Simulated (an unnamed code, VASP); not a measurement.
# Te2Mo (2H-MoTe2 bilayer, AA) in two plane-wave programs, part 2 of 2

One calculation is typed for both programs; each brings its own data sets. How far apart do they land? Of the first pair: The structure shown is the start of the unnamed-code relaxation below; VASP solves that cell, so the two are compared at the walk's first step.

VASP 6.6.1 and the unnamed code.

So far: The starting structure; the unnamed code: relaxation, PBE with D4.

## 3. VASP: single point, PBE with D4, start cell, pair 1

Level of this step: PBE with D4, no spin polarisation; plane waves and PAW (Te, Mo_sv) (VASP).

The same cell, functional, mesh and smearing now go to VASP, with its own data sets.

Lines of VASP's logs that name or quote its potential files are left out.

Contents of INCAR:

```
SYSTEM = Te2Mo
PREC = Accurate
ENCUT = 400
EDIFF = 1E-06
NELM = 120
ISMEAR = -1
SIGMA = 0.05
LREAL = .FALSE.
ALGO = Normal
GGA = PE
IVDW = 13
NBANDS = 32
LASPH = .TRUE.
LORBIT = 11
LWAVE = .FALSE.
LCHARG = .FALSE.
ISIF = 2
LDIPOL = .TRUE.
IDIPOL = 3
DIPOL = 0.5 0.5 0.5
LVHAR = .TRUE.
GGA_COMPAT = .FALSE.
EFERMI = MIDGAP
NELMDL = -8
KPAR = 2
```

Contents of POSCAR:

```
Te2Mo
1.0
    3.5500000000      0.0000000000      0.0000000000
   -1.7750000000      3.0743900000      0.0000000000
    0.0000000000      0.0000000000     52.6482050000
Te Mo
4 2
Direct
    0.3333332791      0.6666665582      0.3969745977
    0.3333332791      0.6666665582      0.4686599097
    0.3333332791      0.6666665582      0.5313401093
    0.3333332791      0.6666665582      0.6030254023
    0.0000000000      0.0000000000      0.4328172442
    0.0000000000      0.0000000000      0.5671827558
```

Contents of KPOINTS:

```
Automatic mesh
0
Gamma
12 12 1
0 0 0
```

PAW data sets: Te and Mo_sv (PBE family, release 64).

Command:

```bash
$ mpirun -np 2 vasp_std
```

Numbers of over 12 decimals in the logs are rounded to 6 here.

Output:

```text
[banner, memory and clock lines left out]
running    2 mpi-ranks, on    1 nodes
 distrk:  each k-point on    1 cores,    2 groups
 distr:  one band on    1 cores,    1 groups

 POSCAR found type information on POSCAR TeMo
 POSCAR found :  2 types and       6 ions
 LDA part: xc-table for (Slater+PW92), standard interpolation
|                                                                             |
|           W    W    AA    RRRRR   N    N  II  N    N   GGGG   !!!           |
|           W    W   A  A   R    R  NN   N  II  NN   N  G    G  !!!           |
|           W    W  A    A  R    R  N N  N  II  N N  N  G       !!!           |
|           W WW W  AAAAAA  RRRRR   N  N N  II  N  N N  G  GGG   !            |
|           WW  WW  A    A  R   R   N   NN  II  N   NN  G    G                |
|           W    W  A    A  R    R  N    N  II  N    N   GGGG   !!!           |
|                                                                             |
|     One of the lattice vectors is very long (>50 A), but AMIN is rather     |
|     large. This can spoil convergence since charge sloshing might occur     |
|     along the long lattice vector. If problems with convergence are         |
|     observed, try to decrease AMIN to a smaller value (e.g. 0.01).          |
|     Note: This warning only applies if the self-consistency cycle is        |
|     used.                                                                   |
|                                                                             |

 POSCAR, INCAR and KPOINTS ok, starting setup
 FFT: planning ... GRIDC
 FFT: planning ... GRID_SOFT
 FFT: planning ... GRID
 WAVECAR not read
 entering main loop
       N       E                     dE             d eps       ncg     rms          rms(c)
DAV:   1     0.382735285514E+03    0.38274E+03   -0.21074E+04  1552   0.986E+02
DAV:   2    -0.208407804251E+01   -0.38482E+03   -0.37850E+03  1680   0.244E+02
DAV:   3    -0.356069590608E+02   -0.33523E+02   -0.33137E+02  1544   0.674E+01
DAV:   4    -0.369799551007E+02   -0.13730E+01   -0.13611E+01  1792   0.131E+01
DAV:   5    -0.370028190357E+02   -0.22864E-01   -0.22821E-01  1608   0.198E+00
DAV:   6    -0.370035263974E+02   -0.70736E-03   -0.70703E-03  1784   0.284E-01
DAV:   7    -0.370035430072E+02   -0.16610E-04   -0.16607E-04  1648   0.489E-02
DAV:   8    -0.370035437317E+02   -0.72452E-06   -0.72412E-06  1496   0.808E-03    0.198E+01
DAV:   9    -0.362725251996E+02    0.73102E+00   -0.10853E+01  1376   0.158E+01    0.937E+00
DAV:  10    -0.363961716961E+02   -0.12365E+00   -0.14181E+01  1384   0.152E+01    0.736E+00
DAV:  11    -0.355401997961E+02    0.85597E+00   -0.30128E+00  1440   0.771E+00    0.351E+00
DAV:  12    -0.355543996138E+02   -0.14200E-01   -0.62783E-01  1584   0.337E+00    0.157E+00
DAV:  13    -0.355256274779E+02    0.28772E-01   -0.13444E-01  1480   0.170E+00    0.458E-01
DAV:  14    -0.355255089690E+02    0.11851E-03   -0.79227E-03  1680   0.427E-01    0.282E-01
[...]
DAV:  21    -0.355255438373E+02   -0.51084E-04   -0.40972E-06  1288   0.521E-03    0.223E-02
DAV:  22    -0.355256118121E+02   -0.67975E-04   -0.29387E-06  1120   0.474E-03    0.922E-03
DAV:  23    -0.355256520627E+02   -0.40251E-04   -0.87343E-07  1000   0.343E-03    0.193E-03
DAV:  24    -0.355256853944E+02   -0.33332E-04   -0.11562E-06  1016   0.333E-03    0.423E-03
DAV:  25    -0.355256971280E+02   -0.11734E-04   -0.20186E-07   896   0.138E-03    0.317E-03
DAV:  26    -0.355257028905E+02   -0.57625E-05   -0.75548E-08   824   0.833E-04    0.993E-04
DAV:  27    -0.355257060455E+02   -0.31550E-05   -0.80469E-08   848   0.852E-04    0.693E-04
DAV:  28    -0.355257069537E+02   -0.90814E-06   -0.19353E-08   752   0.540E-04
   1 F= -.38406099E+02 E0= -.38406033E+02  d E =-.131244E-03
```

From OUTCAR (step 3):

```text
ion  position               nearest neighbor table
   1  0.333  0.667  0.397-   5 2.79   5 2.79   5 2.79
   2  0.333  0.667  0.469-   5 2.79   5 2.79   5 2.79   3 3.30
   3  0.333  0.667  0.531-   6 2.79   6 2.79   6 2.79   2 3.30
   4  0.333  0.667  0.603-   6 2.79   6 2.79   6 2.79
   5  0.000  0.000  0.433-   1 2.79   1 2.79   1 2.79   2 2.79   2 2.79   2 2.79
   6  0.000  0.000  0.567-   3 2.79   4 2.79   3 2.79   4 2.79   3 2.79   4 2.79

  LATTYP: Found a hexagonal cell.
 ALAT       =     3.5500000000
 C/A-ratio  =    14.8304802817

 Subroutine GETGRP returns: Found 12 space group operations
 (whereof 12 operations were pure point group operations)

The static configuration has the point symmetry D_3h.

 Found     19 irreducible k-points:

   k-points           NKPTS =     19   k-points in BZ     NKDIM =     19   number of bands    NBANDS=     32

   dimension x,y,z NGX =    24 NGY =   24 NGZ =  350
   dimension x,y,z NGXF=    48 NGYF=   48 NGZF=  700

   ENCUT  =  400.0 eV  29.40 Ry    5.42 a.u.   5.79  5.79 85.86*2*pi/ulx,y,z

   NELECT =      52.0000    total number of electrons

 k-points in reciprocal lattice and weights: Automatic mesh
   0.00000000  0.00000000  0.00000000       0.007
   0.08333333  0.00000000  0.00000000       0.042
   0.16666667  0.00000000  0.00000000       0.042
   0.25000000  0.00000000  0.00000000       0.042
   0.33333333  0.00000000  0.00000000       0.042
   0.41666667  0.00000000  0.00000000       0.042
   0.50000000  0.00000000  0.00000000       0.021
   0.08333333  0.08333333  0.00000000       0.042
   0.16666667  0.08333333  0.00000000       0.083
[...]
0.33333333  0.25000000  0.00000000       0.083
   0.33333333  0.33333333  0.00000000       0.014

 dipolmoment           0.000000      0.000000     -0.000007 electrons x Angstroem

 average (electrostatic) potential at core
       1 -95.6124       2 -95.6107       3 -95.6108       4 -95.6125       5 -82.9650
       6 -82.9651

 E-fermi :  -0.9412

 k-point     1 :       0.0000    0.0000    0.0000
  band No.  band energies     occupation
    ...
     22      -2.1539      2.00000
     23      -2.1539      2.00000
     24      -2.1218      2.00000
     25      -2.1218      2.00000
     26      -1.3428      1.99935
     27       1.2833      0.00000
     28       1.2833      0.00000
     29       1.5875      0.00000
     30       1.5875      0.00000
     31       1.6511      0.00000
    ...

 k-point     2 :       0.0833    0.0000    0.0000
  band No.  band energies     occupation
    ...
     22      -2.2792      2.00000
     23      -2.2430      2.00000
     24      -2.1066      2.00000
     25      -2.0957      2.00000
     26      -1.3010      1.99850
     27       0.8162      0.00000
     28       1.1482      0.00000
     29       1.1526      0.00000
     30       1.2351      0.00000
     31       1.4181      0.00000
    ...

 k-point     3 :       0.1667    0.0000    0.0000
  band No.  band energies     occupation
    ...
     22      -2.5309      2.00000
     23      -2.5091      2.00000
     24      -2.1755      2.00000
     25      -2.1428      2.00000
     26      -1.4141      1.99984
     27       0.0582      0.00000
     28       0.4539      0.00000
     29       0.5162      0.00000
     30       0.8941      0.00000
     31       0.9235      0.00000
    ...

  DFT-D4 for vdW energy calculation

  Edisp (eV):   -2.88039

  Total      -4.70809    -4.70809    -4.89974     0.00000     0.00000    -0.00000
  in kB     -13.12757   -13.12757   -13.66195     0.00000     0.00000    -0.00000
  external pressure =      -13.31 kB  Pullay stress =        0.00 kB

  energy-cutoff  :      400.00
  volume of cell :      574.61
      direct lattice vectors                 reciprocal lattice vectors
     3.550000000  0.000000000  0.000000000     0.281690141  0.162633888  0.000000000
    -1.775000000  3.074390000  0.000000000     0.000000000  0.325267777  0.000000000
     0.000000000  0.000000000 52.648205000     0.000000000  0.000000000  0.018994000

 POSITION                                       TOTAL-FORCE (eV/Angst)
 -----------------------------------------------------------------------------------
      0.00000      2.04959     20.90000         0.000000     -0.000000      1.081097
      0.00000      2.04959     24.67410        -0.000000      0.000000     -1.789031
      0.00000      2.04959     27.97410        -0.000000      0.000000      1.789031
      0.00000      2.04959     31.74821         0.000000     -0.000000     -1.081097
      0.00000      0.00000     22.78705        -0.000000     -0.000000     -0.167061
      0.00000      0.00000     29.86115        -0.000000     -0.000000      0.167061
 -----------------------------------------------------------------------------------
    total drift:                                0.000000      0.000353     -0.000616

  FREE ENERGIE OF THE ION-ELECTRON SYSTEM (eV)
  ---------------------------------------------------
  free  energy   TOTEN  =       -38.4060985570 eV

  energy  without entropy=      -38.4059673125  energy(sigma->0) =      -38.40603293

 vacuum level on the upper side and lower side of the slab         3.353         3.353

 total charge
# of ion       s       p       d       tot
------------------------------------------
    1        1.385   1.948   0.052   3.385
    2        1.398   1.953   0.056   3.407
    3        1.398   1.953   0.056   3.407
    4        1.385   1.948   0.052   3.385
    5        2.240   6.125   3.892  12.257
    6        2.240   6.125   3.892  12.257
--------------------------------------------------
tot         10.044  20.052   8.001  38.098

[... 3 further parts left out ...]
```

This run has no spin polarisation, so a moment on Mo, if there is one, isn't seen.

## 4. Differences

Known differences besides the potentials themselves: the unnamed code cuts the interaction across the vacuum, VASP repeats the sheet with a dipole correction (LDIPOL); the data sets hold 92 valence electrons in the unnamed code (on its default PAW (the set named soft_2) files) and 52 in VASP; the cutoff is 420 eV in the unnamed code and 400 eV in VASP. Total energies have different zeros and are not compared.

Forces (eV/Å; atoms numbered as in POSCAR):

| atom | unnamed code x, y, z | VASP x, y, z |
| --- | --- | --- |
| Te1 | 0.000, 0.000, 1.089 | 0.000, 0.000, 1.081 |
| Te2 | 0.000, 0.000, -1.790 | 0.000, 0.000, -1.789 |
| Te3 | 0.000, 0.000, 1.790 | 0.000, 0.000, 1.789 |
| Te4 | 0.000, 0.000, -1.089 | 0.000, 0.000, -1.081 |
| Mo5 | 0.000, 0.000, -0.162 | 0.000, 0.000, -0.167 |
| Mo6 | 0.000, 0.000, 0.162 | 0.000, 0.000, 0.167 |

The forces differ by 3.0 meV/Å r.m.s., which is 0.4 % of the r.m.s. force of 0.699 eV/Å (both taken over all components). Where the cell holds vacuum, a pressure given here is an average over it and none of the material.

## 5. The unnamed code: relaxation, PBE with D4

This run makes the geometry at which the two programs are then compared.

The structure compared here is the end of the unnamed-code relaxation.

This is the run of step 2 again, met here at its other cell.

## 6. VASP: single point, PBE with D4, relaxed cell, pair 2

The same cell, functional, mesh and smearing now go to VASP, with its own data sets.

INCAR is that of step 3.

Contents of POSCAR:

```
Te2Mo
1.0
    3.5008014324      0.0000000000      0.0000000000
   -1.7504007162      3.0317829741      0.0000000000
    0.0000000000      0.0000000000     52.6482052597
Te Mo
4 2
Direct
    0.3333333333      0.6666666667      0.3928919026
    0.3333333333      0.6666666667      0.4618765288
    0.3333333333      0.6666666667      0.5381234712
    0.3333333333      0.6666666667      0.6071080974
    0.0000000000      0.0000000000      0.4273725868
    0.0000000000      0.0000000000      0.5726274132
```

KPOINTS is that of step 3.

Command:

```bash
$ mpirun -np 2 vasp_std
```

Output:

```text
[banner, memory and clock lines left out]
running    2 mpi-ranks, on    1 nodes
[...]
LDA part: xc-table for (Slater+PW92), standard interpolation
 [... a notice as in an earlier step ...]

 POSCAR, INCAR and KPOINTS ok, starting setup
[...]
entering main loop
       N       E                     dE             d eps       ncg     rms          rms(c)
DAV:   1     0.388186854842E+03    0.38819E+03   -0.21123E+04  1536   0.987E+02
DAV:   2    -0.233314500837E+01   -0.39052E+03   -0.38436E+03  1672   0.248E+02
DAV:   3    -0.358878154364E+02   -0.33555E+02   -0.33004E+02  1496   0.682E+01
DAV:   4    -0.372592162091E+02   -0.13714E+01   -0.13618E+01  1760   0.134E+01
[...]
DAV:  26    -0.359634188791E+02   -0.40568E-05   -0.61556E-08   736   0.962E-04    0.580E-04
DAV:  27    -0.359634220755E+02   -0.31964E-05   -0.78472E-08   792   0.872E-04    0.702E-04
DAV:  28    -0.359634226961E+02   -0.62063E-06   -0.84330E-09   680   0.368E-04
   1 F= -.38841852E+02 E0= -.38841850E+02  d E =-.289171E-05
```

Hardware: 2 MPI ranks of Intel Xeon Platinum 8488C (Sapphire Rapids), shared host.

OUTCAR, selected parts (step 6):

```text
  Edisp (eV):   -2.87843

  Total      -0.19441    -0.19441    -0.10618     0.00000    -0.00000     0.00000
  in kB      -0.55743    -0.55743    -0.30444     0.00000    -0.00000     0.00000
  external pressure =       -0.47 kB  Pullay stress =        0.00 kB

 POSITION                                       TOTAL-FORCE (eV/Angst)
 -----------------------------------------------------------------------------------
     -0.00000      2.02119     20.68505        -0.000000     -0.000000     -0.011902
     -0.00000      2.02119     24.31697        -0.000000     -0.000000      0.001868
     -0.00000      2.02119     28.33123        -0.000000     -0.000000     -0.001868
     -0.00000      2.02119     31.96315        -0.000000     -0.000000      0.011902
      0.00000      0.00000     22.50040         0.000000      0.000000     -0.004817
      0.00000      0.00000     30.14781         0.000000      0.000000      0.004817
 -----------------------------------------------------------------------------------
    total drift:                                0.000001     -0.000000     -0.000000

  FREE ENERGIE OF THE ION-ELECTRON SYSTEM (eV)
  ---------------------------------------------------
  free  energy   TOTEN  =       -38.8418518701 eV

  energy  without entropy=      -38.8418489784  energy(sigma->0) =      -38.84185042

[... 1 part as in an earlier step ...]

[... 2 further parts left out ...]
[key lines of the parts left out:]
E-fermi :  -0.8572
```

## 7. Differences

What differs besides the data sets and the points named for the pairs above, as far as they apply: the data sets hold 92 valence electrons in the unnamed code (on its default PAW (the set named soft_2) files) and 52 in VASP. Total energies have different zeros and are not compared.

Both answers:

| quantity | unnamed code | VASP | difference |
| --- | --- | --- | --- |
| gap on the k mesh (eV) | 1.101 | 1.105 | -0.004 |

The largest component of a force difference here is 11 meV/Å. A gap on the mesh is an upper bound, since the band edges may lie between its points. Where the cell holds vacuum, a pressure given here is an average over it and none of the material.

## 8. Outcome

* r.m.s. force difference (single point, PBE with D4, start cell, pair 1): 0.42 % of the r.m.s. force
* difference in gap on the k mesh (single point, PBE with D4, relaxed cell, pair 2): -0.0039 eV

The r.m.s. force difference is 0.42 % of the r.m.s. force (single point, PBE with D4, start cell, pair 1), within the 3 % picked in this series as the mark of a large difference. The data sets hold unlike numbers of valence electrons (92 in the unnamed code and 52 in VASP), so part of the differences may come from the potentials. Such differences can come from data sets, numerical settings and the points named under the comparisons, not from the functional's error against experiment.

[Lines on the potential files, build, host, timing and source positions are cut from VASP's logs without a mark.]

[Logs are printed without paths, hosts, clocks, repeated set-up lines and the standing remarks that a program may print on its own settings, such as how far it seeks lower states.]

[Hosts, paths, dates, database ids (printed as entryN), source tags and the programs' standing remarks are cut or masked in the printed files.]

[VASP runs that did not converge can be left out without a line of their own.]
